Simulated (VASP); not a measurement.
Consider the following.

```
FePd
1.0
    2.66453     0.00000     0.00000
    0.00000     2.66453     0.00000
    0.00000     0.00000     3.70646
Fe Pd
1 1
Cartesian
  0.00000   0.00000   0.00000
  1.33226   1.33226   1.85323
```
Starting moments (μB, in the order of the record's atoms Fe Pd): 2.9 0.3.

Level of theory: PBEsol GGA, VASP's PBE PAW potentials (set 64) (plane waves; VASP). Settings: 400 eV cut-off, 15×15×11 Γ-centred mesh, tetrahedra with Blöchl corrections, potentials Fe Pd.

### Question
Estimate the cell moment, energy per atom (σ→0), band gap (on the k-mesh) with the smallest direct gap where there is one.

### Answer

```json
{
 "band gap (on the k-mesh)": "none (metal, semimetal or under 0.01 eV)",
 "cell_moment": "3.21 μB",
 "energy per atom (σ→0)": "-7.476 eV/atom"
}
```

### Question
Give the moment on each site (PAW-sphere projection).

### Answer

```json
[
 {"site": "Fe1", "moment (μB)": "2.87"},
 {"site": "Pd2", "moment (μB)": "0.31"}
]
```

Total energies compare only between runs with the same potentials, cut-off and functional.

The compound is FePd in the L1_0 structure. It was relaxed first.
